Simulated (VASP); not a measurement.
# Sn4Pd with LDA: from relaxation to properties, part 4 of 5

How well does LDA reproduce what experiment finds for Sn4Pd? The cell is relaxed first, and properties follow on it. The start is a cell from a database of measured crystal structures.

VASP 6.6.1, plane waves and PAW; the level of theory is named at each step.

So far. Step 5 (Band structure (LDA)): There is no gap at this level. Step 6 (Total and projected DOS (LDA)): The finer mesh and the other smearing move the Fermi level by -0.05 eV from the 4×4×4 run, one measure of the sampling error in the zero of the bands above. Of the states within 0.3 eV of the Fermi level, the largest shares in the PAW spheres are Sn p 34 %, Pd d 12 % and Sn s 10 %. The relaxed cell has a, b, c = 6.342, 11.403, 6.353 Å (conventional setting).

## Step 7: Vibrations at Γ (LDA)

Level of this step: LDA; plane waves and PAW (Sn_d, Pd) (VASP).

Zone-centre modes test whether the atoms sit at a minimum within this cell. IBRION = 8 takes the force constants from linear response, which needs tightly converged orbitals.

The input, INCAR:

```
SYSTEM = Sn4Pd
PREC = Accurate
ENCUT = 400
EDIFF = 1E-08
NELM = 100
ISMEAR = 1
SIGMA = 0.2
LREAL = .FALSE.
ALGO = Normal
GGA = CA
NBANDS = 81
LASPH = .TRUE.
LORBIT = 11
LWAVE = .FALSE.
LCHARG = .FALSE.
KPAR = 8
IBRION = 8
ISIF = 2
```

The input, POSCAR:

```
Sn4Pd
1.0
    3.1711743013     -5.7015197834      0.0000000000
    3.1711743013      5.7015197834      0.0000000000
    0.0000000000      0.0000000000      6.3534020074
Sn Pd
8 2
Direct
    0.9576531252      0.7049817822      0.8300251721
    0.0423468748      0.2950182178      0.8300251721
    0.7049817822      0.9576531252      0.1699748279
    0.2950182178      0.0423468748      0.1699748279
    0.5423468748      0.7950182178      0.6699748279
    0.4576531252      0.2049817822      0.6699748279
    0.7950182178      0.5423468748      0.3300251721
    0.2049817822      0.4576531252      0.3300251721
    0.5000000000      0.5000000000      0.0000000000
    0.0000000000      0.0000000000      0.5000000000
```

The input, KPOINTS:

```
Automatic mesh
0
Gamma
6 6 5
0 0 0
```

The projector-augmented-wave data sets are Sn_d and Pd (LDA family, release 64).

Launch:

```bash
mpirun -np 8 vasp_std
```

Log:

```text
[... set-up lines as in an earlier step ...]
 entering main loop
       N       E                     dE             d eps       ncg     rms          rms(c)
DAV:   1     0.159433492170E+04    0.15943E+04   -0.51420E+04  6830   0.228E+03
DAV:   2     0.244859277747E+03   -0.13495E+04   -0.13111E+04  6318   0.688E+02
DAV:   3    -0.312052962461E+02   -0.27606E+03   -0.26592E+03  6672   0.235E+02
DAV:   4    -0.518127586582E+02   -0.20607E+02   -0.20203E+02  7259   0.698E+01
DAV:   5    -0.524557093926E+02   -0.64295E+00   -0.64124E+00  7291   0.128E+01    0.103E+01
DAV:   6    -0.518984992568E+02    0.55721E+00   -0.21617E+00  7212   0.721E+00    0.493E+00
DAV:   7    -0.517219613950E+02    0.17654E+00   -0.64060E-01  7090   0.502E+00    0.315E+00
DAV:   8    -0.516429371577E+02    0.79024E-01   -0.24893E-01  6924   0.230E+00    0.418E-01
DAV:   9    -0.516406183114E+02    0.23188E-02   -0.30422E-02  8236   0.101E+00    0.285E-01
DAV:  10    -0.516400736047E+02    0.54471E-03   -0.53707E-03  8532   0.368E-01    0.623E-02
DAV:  11    -0.516400470074E+02    0.26597E-04   -0.43095E-04  7004   0.114E-01    0.396E-02
DAV:  12    -0.516400426549E+02    0.43525E-05   -0.58085E-05  7332   0.428E-02    0.690E-03
DAV:  13    -0.516400427426E+02   -0.87650E-07   -0.77781E-06  7428   0.168E-02    0.462E-03
DAV:  14    -0.516400428140E+02   -0.71464E-07   -0.80482E-07  9340   0.349E-03    0.188E-03
DAV:  15    -0.516400427939E+02    0.20129E-07   -0.10746E-07  5396   0.163E-03    0.839E-04
DAV:  16    -0.516400427940E+02   -0.12369E-09   -0.18921E-08  4556   0.866E-04
   1 F= -.51640043E+02 E0= -.51642411E+02  d E =0.710394E-02
 Linear response reoptimize wavefunctions to high precision
DAV:   1    -0.516400427942E+02   -0.16371E-09   -0.33500E-09  3948   0.454E-04
DAV:   2    -0.516400427943E+02   -0.15280E-09   -0.10169E-09  3886   0.183E-04
DAV:   3    -0.516400427944E+02   -0.83674E-10   -0.37924E-10  3851   0.138E-04
 Linear response DOF=           6
 Linear response progress:
  Degree of freedom:   1/  6
       N       E                     dE             d eps       ncg     rms          rms(c)
RMM:   1    -0.220865908066E+00   -0.22087E+00    0.63910E-01 18866   0.604E+00
RMM:   2    -0.227279893684E+00   -0.64140E-02   -0.21727E-02 26234   0.610E-01    0.668E-02
RMM:   3    -0.227466617447E+00   -0.18672E-03   -0.14188E-03 26364   0.161E-01    0.339E-02
RMM:   4    -0.227413518048E+00    0.53099E-04   -0.11735E-04 27506   0.500E-02    0.184E-02
RMM:   5    -0.227403650639E+00    0.98674E-05   -0.21182E-05 25797   0.182E-02    0.111E-02
RMM:   6    -0.227398562724E+00    0.50879E-05    0.42741E-07 27616   0.729E-03    0.222E-03
RMM:   7    -0.227401160248E+00   -0.25975E-05    0.39739E-07 26121   0.212E-03    0.838E-04
RMM:   8    -0.227401625832E+00   -0.46558E-06    0.69924E-07 27960   0.901E-04    0.246E-04
RMM:   9    -0.227401417513E+00    0.20832E-06   -0.33855E-08 27969   0.409E-04    0.134E-04
RMM:  10    -0.227401066959E+00    0.35055E-06   -0.85721E-09 28302   0.232E-04    0.421E-05
RMM:  11    -0.227400836102E+00    0.23086E-06    0.22677E-07 28537   0.157E-04    0.132E-05
RMM:  12    -0.227400729652E+00    0.10645E-06    0.51064E-08 28957   0.124E-04    0.388E-06
RMM:  13    -0.227400718441E+00    0.11211E-07    0.36051E-08 29258   0.112E-04    0.205E-06
RMM:  14    -0.227400712045E+00    0.63961E-08    0.36605E-08 30035   0.105E-04    0.817E-07
 first order change of Fermi-energy  -0.32607E-01
 force on displaced ion       1 direction 1 :  -4.708   0.045   0.513
 Linear response progress:
  Degree of freedom:   2/  6
       N       E                     dE             d eps       ncg     rms          rms(c)
RMM:   1    -0.221054964675E+00   -0.22105E+00    0.61952E-01 18867   0.603E+00
RMM:   2    -0.227385190023E+00   -0.63302E-02   -0.21626E-02 26266   0.610E-01    0.658E-02
RMM:   3    -0.227568493714E+00   -0.18330E-03   -0.14294E-03 26293   0.162E-01    0.312E-02
RMM:   4    -0.227515429873E+00    0.53064E-04   -0.11930E-04 27813   0.497E-02    0.161E-02
RMM:   5    -0.227505537806E+00    0.98921E-05   -0.24468E-05 26305   0.170E-02    0.802E-03
RMM:   6    -0.227502632430E+00    0.29054E-05   -0.55727E-06 27633   0.724E-03    0.259E-03
RMM:   7    -0.227503710548E+00   -0.10781E-05   -0.37806E-07 26807   0.209E-03    0.976E-04
RMM:   8    -0.227503796600E+00   -0.86052E-07    0.75022E-07 27828   0.913E-04    0.347E-04
RMM:   9    -0.227503713860E+00    0.82740E-07    0.24485E-07 27676   0.425E-04    0.161E-04
RMM:  10    -0.227503130622E+00    0.58324E-06   -0.75217E-08 26796   0.244E-04    0.324E-05
RMM:  11    -0.227502984621E+00    0.14600E-06   -0.52497E-08 28944   0.155E-04    0.151E-05
RMM:  12    -0.227502898840E+00    0.85781E-07    0.39554E-08 28124   0.115E-04    0.588E-06
RMM:  13    -0.227502872317E+00    0.26523E-07    0.41075E-08 29677   0.993E-05    0.203E-06
RMM:  14    -0.227502877784E+00   -0.54664E-08    0.28263E-08 29177   0.914E-05    0.106E-06
 first order change of Fermi-energy   0.83662E-01
 force on displaced ion       1 direction 2 :   0.042  -4.899   0.700
 Linear response progress:
  Degree of freedom:   3/  6
       N       E                     dE             d eps       ncg     rms          rms(c)
RMM:   1    -0.221205562534E+00   -0.22121E+00    0.66421E-01 18854   0.611E+00
RMM:   2    -0.227659682099E+00   -0.64541E-02   -0.21568E-02 26237   0.607E-01    0.674E-02
RMM:   3    -0.227829921577E+00   -0.17024E-03   -0.13796E-03 26514   0.160E-01    0.347E-02
RMM:   4    -0.227778689003E+00    0.51233E-04   -0.12619E-04 27475   0.498E-02    0.191E-02
RMM:   5    -0.227766086623E+00    0.12602E-04   -0.22667E-05 25900   0.181E-02    0.110E-02
RMM:   6    -0.227761226983E+00    0.48596E-05   -0.25424E-06 27796   0.708E-03    0.227E-03
RMM:   7    -0.227763545670E+00   -0.23187E-05   -0.37973E-07 26161   0.217E-03    0.111E-03
RMM:   8    -0.227764060688E+00   -0.51502E-06    0.14458E-07 27997   0.968E-04    0.556E-04
RMM:   9    -0.227764248657E+00   -0.18797E-06   -0.97867E-08 25757   0.435E-04    0.153E-04
RMM:  10    -0.227763677522E+00    0.57113E-06    0.11470E-07 28811   0.254E-04    0.467E-05
RMM:  11    -0.227763596932E+00    0.80590E-07   -0.60353E-08 27855   0.165E-04    0.170E-05
RMM:  12    -0.227763471677E+00    0.12526E-06    0.99443E-08 29607   0.125E-04    0.477E-06
RMM:  13    -0.227763466087E+00    0.55898E-08    0.17172E-08 28348   0.115E-04    0.187E-06
 first order change of Fermi-energy  -0.11720E-01
 force on displaced ion       1 direction 3 :   0.508   0.700  -4.650
 Linear response progress:
  Degree of freedom:   4/  6
       N       E                     dE             d eps       ncg     rms          rms(c)
RMM:   1    -0.264815588879E+00   -0.26482E+00   -0.26256E-01 18032   0.128E+00
RMM:   2    -0.262910748203E+00    0.19048E-02   -0.82280E-03 13600   0.371E-01    0.103E-01
RMM:   3    -0.263158851909E+00   -0.24810E-03   -0.48397E-04 13664   0.120E-01    0.602E-02
RMM:   4    -0.263454894381E+00   -0.29604E-03   -0.14918E-04 15577   0.478E-02    0.136E-02
RMM:   5    -0.263536279659E+00   -0.81385E-04   -0.14916E-05 16644   0.157E-02    0.602E-03
RMM:   6    -0.263498448921E+00    0.37831E-04   -0.22839E-06 14119   0.550E-03    0.176E-03
RMM:   7    -0.263502704229E+00   -0.42553E-05   -0.26618E-07 16304   0.203E-03    0.765E-04
RMM:   8    -0.263504089095E+00   -0.13849E-05   -0.64323E-08 16113   0.731E-04    0.336E-04
RMM:   9    -0.263499597654E+00    0.44914E-05   -0.90577E-08 16708   0.271E-04    0.789E-05
RMM:  10    -0.263498841726E+00    0.75593E-06   -0.76229E-08 17254   0.121E-04    0.284E-05
RMM:  11    -0.263498677609E+00    0.16412E-06   -0.65308E-08 17350   0.842E-05    0.138E-05
RMM:  12    -0.263498548447E+00    0.12916E-06   -0.28576E-08 15984   0.775E-05    0.544E-06
RMM:  13    -0.263498599035E+00   -0.50588E-07   -0.38174E-08 18074   0.726E-05    0.130E-06
RMM:  14    -0.263498601236E+00   -0.22001E-08   -0.22809E-08 16508   0.711E-05    0.416E-07
 first order change of Fermi-energy   0.14267E-04
 force on displaced ion       9 direction 1 :  -7.265   0.000   0.000
 Linear response progress:
  Degree of freedom:   5/  6
       N       E                     dE             d eps       ncg     rms          rms(c)
RMM:   1    -0.265455842387E+00   -0.26546E+00   -0.26559E-01 18171   0.125E+00
RMM:   2    -0.264245805129E+00    0.12100E-02   -0.86781E-03 13593   0.348E-01    0.107E-01
RMM:   3    -0.264429845805E+00   -0.18404E-03   -0.38062E-04 13676   0.109E-01    0.618E-02
RMM:   4    -0.264730073068E+00   -0.30023E-03   -0.24523E-04 14788   0.515E-02    0.112E-02
RMM:   5    -0.264759717909E+00   -0.29645E-04   -0.16028E-05 16333   0.171E-02    0.706E-03
RMM:   6    -0.264705220993E+00    0.54497E-04   -0.33672E-06 13936   0.698E-03    0.168E-03
RMM:   7    -0.264711045625E+00   -0.58246E-05   -0.46562E-07 15949   0.271E-03    0.481E-04
RMM:   8    -0.264706665218E+00    0.43804E-05   -0.15022E-07 16726   0.738E-04    0.318E-04
RMM:   9    -0.264703000957E+00    0.36643E-05   -0.16437E-07 16470   0.274E-04    0.852E-05
RMM:  10    -0.264701978198E+00    0.10228E-05   -0.73661E-08 17155   0.125E-04    0.338E-05
RMM:  11    -0.264702066860E+00   -0.88663E-07   -0.70942E-08 17218   0.745E-05    0.193E-05
RMM:  12    -0.264702155046E+00   -0.88185E-07   -0.13224E-08 16934   0.623E-05    0.668E-06
RMM:  13    -0.264702185696E+00   -0.30650E-07   -0.20643E-08 17981   0.573E-05    0.167E-06
RMM:  14    -0.264702183117E+00    0.25793E-08   -0.11517E-08 16705   0.555E-05    0.591E-07
 first order change of Fermi-energy   0.33809E-04
 force on displaced ion       9 direction 2 :   0.000  -5.699   0.000
 Linear response progress:
  Degree of freedom:   6/  6
       N       E                     dE             d eps       ncg     rms          rms(c)
RMM:   1    -0.265249618592E+00   -0.26525E+00   -0.26260E-01 18867   0.129E+00
RMM:   2    -0.263341133966E+00    0.19085E-02   -0.83840E-03 14812   0.374E-01    0.102E-01
RMM:   3    -0.263576542640E+00   -0.23541E-03   -0.44699E-04 14892   0.120E-01    0.596E-02
RMM:   4    -0.263867310676E+00   -0.29077E-03   -0.15430E-04 15411   0.504E-02    0.144E-02
RMM:   5    -0.263960351809E+00   -0.93041E-04   -0.28806E-05 18121   0.219E-02    0.631E-03
RMM:   6    -0.263913084895E+00    0.47267E-04   -0.32730E-06 15321   0.803E-03    0.218E-03
RMM:   7    -0.263927456699E+00   -0.14372E-04   -0.72596E-07 17291   0.353E-03    0.623E-04
RMM:   8    -0.263926950100E+00    0.50660E-06   -0.16035E-07 18163   0.947E-04    0.470E-04
RMM:   9    -0.263921209925E+00    0.57402E-05   -0.19050E-07 18006   0.354E-04    0.884E-05
RMM:  10    -0.263920328375E+00    0.88155E-06   -0.46802E-07 17140   0.175E-04    0.401E-05
RMM:  11    -0.263920289562E+00    0.38813E-07   -0.12567E-07 19048   0.110E-04    0.228E-05
RMM:  12    -0.263920242753E+00    0.46809E-07   -0.87424E-08 17274   0.806E-05    0.883E-06
RMM:  13    -0.263920271080E+00   -0.28327E-07   -0.34578E-08 19620   0.735E-05    0.253E-06
RMM:  14    -0.263920291966E+00   -0.20887E-07   -0.52953E-08 18734   0.707E-05    0.950E-07
RMM:  15    -0.263920288353E+00    0.36138E-08   -0.29430E-08 19044   0.691E-05    0.388E-07
 first order change of Fermi-energy  -0.19599E-04
 force on displaced ion       9 direction 3 :   0.000   0.000  -7.720
 Linear response finished
```

Run time: 42 min. Hardware: 8 MPI ranks of Intel Xeon Platinum 8488C (Sapphire Rapids), shared host; peak memory 15 GiB; 5.3 h of CPU time.

From OUTCAR (step 7):

```text
   k-points           NKPTS =     39   k-points in BZ     NKDIM =     39   number of bands    NBANDS=     81

   NELECT =     132.0000    total number of electrons

  Total        0.4240889     -0.6345058     -0.1754102      0.0000000      0.0000000      0.0000000
  in kB        2.9574703     -4.4248554     -1.2232586      0.0000000      0.0000000      0.0000000
  external PRESSURE =      -0.8968812 kB  Pullay stress =       0.0000000 kB

 POSITION                                       TOTAL-FORCE (eV/Angst)
 -----------------------------------------------------------------------------------
      5.27251     -1.44061      5.27348        -0.000104     -0.013825     -0.005470
      1.06984      1.44061      5.27348         0.000104      0.013825     -0.005470
      5.27251      1.44061      1.07992        -0.000104      0.013825      0.005470
      1.06984     -1.44061      1.07992         0.000104     -0.013825      0.005470
      4.24102      1.44061      4.25662         0.000104      0.013825      0.005470
      2.10133     -1.44061      4.25662        -0.000104     -0.013825      0.005470
      4.24102     -1.44061      2.09678         0.000104     -0.013825     -0.005470
      2.10133      1.44061      2.09678        -0.000104      0.013825     -0.005470
      3.17117      0.00000      0.00000         0.000000     -0.000000      0.000000
      0.00000      0.00000      3.17670         0.000000     -0.000000      0.000000
 -----------------------------------------------------------------------------------
    total drift:                                0.000000      0.000000     -0.000000

 Eigenvectors and eigenvalues of the dynamical matrix
 ----------------------------------------------------

   1 f  =    5.077288 THz    31.901544 2PiTHz  169.360111 cm-1    20.997968 meV
             X         Y         Z           dx          dy          dz
      5.272505 -1.440611  5.273484     0.026230    0.212807   -0.113820
      1.069844  1.440611  5.273484    -0.026230   -0.212807   -0.113820
      5.272505  1.440611  1.079918    -0.026230    0.212807   -0.113820
      1.069844 -1.440611  1.079918     0.026230   -0.212807   -0.113820
      4.241018  1.440611  4.256619    -0.026230   -0.212807    0.113820
      2.101331 -1.440611  4.256619     0.026230    0.212807    0.113820
      4.241018 -1.440611  2.096783     0.026230   -0.212807    0.113820
      2.101331  1.440611  2.096783    -0.026230    0.212807    0.113820
      3.171174  0.000000  0.000000    -0.000000   -0.000000   -0.514082
      0.000000  0.000000  3.176701     0.000000   -0.000000    0.514082

   2 f  =    5.047219 THz    31.712609 2PiTHz  168.357088 cm-1    20.873609 meV
             X         Y         Z           dx          dy          dz
      5.272505 -1.440611  5.273484    -0.177591   -0.091396    0.124818
      1.069844  1.440611  5.273484     0.177591    0.091396    0.124818
      5.272505  1.440611  1.079918     0.177591   -0.091396    0.124818
      1.069844 -1.440611  1.079918    -0.177591    0.091396    0.124818
      4.241018  1.440611  4.256619    -0.177591   -0.091396    0.124818
      2.101331 -1.440611  4.256619     0.177591    0.091396    0.124818
      4.241018 -1.440611  2.096783     0.177591   -0.091396    0.124818
      2.101331  1.440611  2.096783    -0.177591    0.091396    0.124818
      3.171174  0.000000  0.000000    -0.000000   -0.000000   -0.527367
      0.000000  0.000000  3.176701     0.000000    0.000000   -0.527367

   3 f  =    4.846625 THz    30.452243 2PiTHz  161.666008 cm-1    20.044021 meV
             X         Y         Z           dx          dy          dz
      5.272505 -1.440611  5.273484    -0.132445    0.031970    0.166809
      1.069844  1.440611  5.273484    -0.132445    0.031970   -0.166809
      5.272505  1.440611  1.079918    -0.132445   -0.031970   -0.166809
      1.069844 -1.440611  1.079918    -0.132445   -0.031970    0.166809
      4.241018  1.440611  4.256619    -0.132445    0.031970    0.166809
[...]
2.101331 -1.440611  4.256619     0.181758   -0.015905    0.165414
      4.241018 -1.440611  2.096783    -0.181758   -0.015905   -0.165414
      2.101331  1.440611  2.096783    -0.181758   -0.015905    0.165414
      3.171174  0.000000  0.000000     0.000000   -0.507344    0.000000
      0.000000  0.000000  3.176701    -0.000000    0.507344    0.000000

   6 f  =    4.399437 THz    27.642481 2PiTHz  146.749437 cm-1    18.194603 meV
             X         Y         Z           dx          dy          dz
      5.272505 -1.440611  5.273484     0.028056   -0.338441    0.098339
      1.069844  1.440611  5.273484    -0.028056    0.338441    0.098339
      5.272505  1.440611  1.079918     0.028056    0.338441   -0.098339
      1.069844 -1.440611  1.079918    -0.028056   -0.338441   -0.098339
      4.241018  1.440611  4.256619    -0.028056    0.338441   -0.098339
      2.101331 -1.440611  4.256619     0.028056   -0.338441   -0.098339
      4.241018 -1.440611  2.096783    -0.028056   -0.338441    0.098339
      2.101331  1.440611  2.096783     0.028056    0.338441    0.098339
      3.171174  0.000000  0.000000    -0.000000   -0.000000    0.000000
      0.000000  0.000000  3.176701     0.000000   -0.000000   -0.000000

   7 f  =    4.381384 THz    27.529048 2PiTHz  146.147243 cm-1    18.119941 meV
             X         Y         Z           dx          dy          dz
      5.272505 -1.440611  5.273484    -0.313197   -0.116921    0.115053
      1.069844  1.440611  5.273484     0.313197    0.116921    0.115053
      5.272505  1.440611  1.079918    -0.313197    0.116921   -0.115053
      1.069844 -1.440611  1.079918     0.313197   -0.116921   -0.115053
      4.241018  1.440611  4.256619    -0.313197   -0.116921    0.115053
      2.101331 -1.440611  4.256619     0.313197    0.116921    0.115053
      4.241018 -1.440611  2.096783    -0.313197    0.116921   -0.115053
      2.101331  1.440611  2.096783     0.313197   -0.116921   -0.115053
      3.171174  0.000000  0.000000    -0.000000    0.000000   -0.000000
      0.000000  0.000000  3.176701    -0.000000    0.000000    0.000000

   8 f  =    4.236533 THz    26.618923 2PiTHz  141.315537 cm-1    17.520886 meV
             X         Y         Z           dx          dy          dz
      5.272505 -1.440611  5.273484     0.089764    0.085393    0.331135
      1.069844  1.440611  5.273484    -0.089764   -0.085393    0.331135
      5.272505  1.440611  1.079918     0.089764   -0.085393   -0.331135
      1.069844 -1.440611  1.079918    -0.089764    0.085393   -0.331135
      4.241018  1.440611  4.256619     0.089764    0.085393    0.331135
      2.101331 -1.440611  4.256619    -0.089764   -0.085393    0.331135
      4.241018 -1.440611  2.096783     0.089764   -0.085393   -0.331135
      2.101331  1.440611  2.096783    -0.089764    0.085393   -0.331135
      3.171174  0.000000  0.000000    -0.000000   -0.000000   -0.000000
      0.000000  0.000000  3.176701    -0.000000   -0.000000    0.000000

   9 f  =    4.215672 THz    26.487847 2PiTHz  140.619674 cm-1    17.434610 meV
             X         Y         Z           dx          dy          dz
      5.272505 -1.440611  5.273484    -0.218550    0.124391   -0.248511
      1.069844  1.440611  5.273484    -0.218550    0.124391    0.248511
      5.272505  1.440611  1.079918     0.218550    0.124391   -0.248511
      1.069844 -1.440611  1.079918     0.218550    0.124391    0.248511
      4.241018  1.440611  4.256619     0.218550   -0.124391    0.248511
      2.101331 -1.440611  4.256619     0.218550   -0.124391   -0.248511
      4.241018 -1.440611  2.096783    -0.218550   -0.124391    0.248511
      2.101331  1.440611  2.096783    -0.218550   -0.124391   -0.248511
      3.171174  0.000000  0.000000    -0.000000    0.004687    0.000000
      0.000000  0.000000  3.176701    -0.000000   -0.004687    0.000000
    [... 271 further lines ...]
      3.171174  0.000000  0.000000    -0.303211   -0.000000   -0.000000
      0.000000  0.000000  3.176701    -0.303211   -0.000000   -0.000000

 ELASTIC MODULI CONTR FROM IONIC RELAXATION (kBar)
 Direction    XX          YY          ZZ          XY          YZ          ZX
 --------------------------------------------------------------------------------
 XX        -179.9489    -31.9930   -115.0378     -0.0000     -0.0000     -0.0000
 YY         -31.9930   -240.6314      2.0664     -0.0000      0.0000      0.0000
 ZZ        -115.0378      2.0664   -202.6017     -0.0000      0.0000     -0.0000
 XY          -0.0000      0.0000     -0.0000   -175.6975      0.0000     -0.0000
 YZ          -0.0000      0.0000      0.0000      0.0000   -219.5650      0.0000
 ZX          -0.0000      0.0000     -0.0000     -0.0000      0.0000    -75.1395
 --------------------------------------------------------------------------------

[... 8 parts as in an earlier step ...]

[... 2 further parts left out ...]
```

Energies printed during the response cycles are not total energies of the cell.

This step gave:

```
bands                     : 81
pressure of the cell      : -0.08969 GPa
largest force of the cell : 0.01487 eV/Å
Fermi energy              : 8.948 eV
```

(Part 4 of 5 ends here.)

[Lines on the potential files, build, host, timing and source positions are cut from VASP's logs without a mark.]

[Logs are printed without paths, hosts, clocks, repeated set-up lines and the standing remarks that a program may print on its own settings, such as how far it seeks lower states.]

[Hosts, paths, dates, database ids (printed as entryN), source tags and the programs' standing remarks are cut or masked in the printed files.]

[A measured line is paired with the nearest computed mode of its activity, which favours agreement.]

[In band tables of VASP the shares of atoms and orbitals are scaled to a sum of 1 inside the atoms' spheres.]
